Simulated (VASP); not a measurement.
Set up this calculation in VASP 6.6.1, as the native input.

- Task: single point
- Functional: BLYP
- Potentials or basis: VASP PAW PBE potentials, release 64 (Cl, Ce, Bi_d, O)
- Cutoff: 520 eV
- k mesh: 5 × 5 × 2, shifted
- Occupations: fermi-dirac, width 0.1 eV
- Spin: no spin polarisation
- Dipole correction: no
- Further INCAR settings: ALGO = Fast; EDIFF = 1e-06; NBANDS = 46

The structure of CeBi2ClO4 lies in POSCAR:

```
CeBi2ClO4
1.0
    3.8156210000     -0.0015550000     -0.0061200000
   -0.0015550000      3.7980960000     -0.0113010000
   -0.0143970000     -0.0265850000      8.9974340000
Cl Ce Bi O
1 1 2 4
Direct
    0.0082260000      0.0007670000      0.5092620000
    0.0089860000      0.0045260000      0.9806500000
    0.5197940000      0.5123630000      0.7244170000
    0.5151410000      0.5205880000      0.2728380000
    0.5155470000      0.9994420000      0.8422210000
    0.9819180000      0.5308750000      0.8400460000
    0.4802160000      0.0251050000      0.1681030000
    0.0132030000      0.4790910000      0.1574130000
```

The cell was built by a generator and needn't be a form met in nature.

These files were run (other wordings do the same):

INCAR

```
SYSTEM = CeBi2ClO4
PREC = Accurate ; ENCUT = 520
EDIFF = 1E-6 ; ISMEAR = -1
SIGMA = 0.1 ; LREAL = .FALSE.
LASPH = .TRUE. ; NELM = 80
ALGO = Fast ; ISIF = 2
LWAVE = .FALSE. ; LCHARG = .TRUE.
GGA = B5 ; ALDAX = 1.0
AGGAX = 1.0 ; AGGAC = 1.0
ALDAC = 0.0 ; LELF = .TRUE.
LVHAR = .TRUE. ; NBANDS = 46
```

KPOINTS

```
Automatic mesh
0
Gamma
  5 5 2
  0 0.5 0.5
```

Potentials or basis: VASP PAW PBE potentials, release 64 (Cl, Ce, Bi_d, O).

The run is started by

```sh
$ cat potpaw_PBE.64/Cl/POTCAR potpaw_PBE.64/Ce/POTCAR potpaw_PBE.64/Bi_d/POTCAR potpaw_PBE.64/O/POTCAR > POTCAR
$ mpirun -np 1 vasp_std > vasp.out
```

It gave:

```json
{"Pressure": "24.6 GPa", "Largest force": "4.708 eV/Å", "Band gap on the k mesh": "none (metal or under the smearing width)"}
```

Caveat: so large a pressure means that the cell lies far from this level's equilibrium, or that cutoff or potentials fall short; the potentials were made for another functional, which shifts forces and pressure; spin-orbit coupling is left out, which moves the levels of the heavy elements; an odd number of electrons without spin polarisation forces a metal; a magnetic or distorted state may lie lower; the run has no spin polarisation; without U or exact exchange the f levels are misplaced, which can close gaps and shift moments and volumes.

It took 13 min on 1 thread of Intel(R) Xeon(R) Platinum 8375C CPU @ 2.90GHz (Ice Lake), with other jobs on the host, peak memory 0.33 GiB.
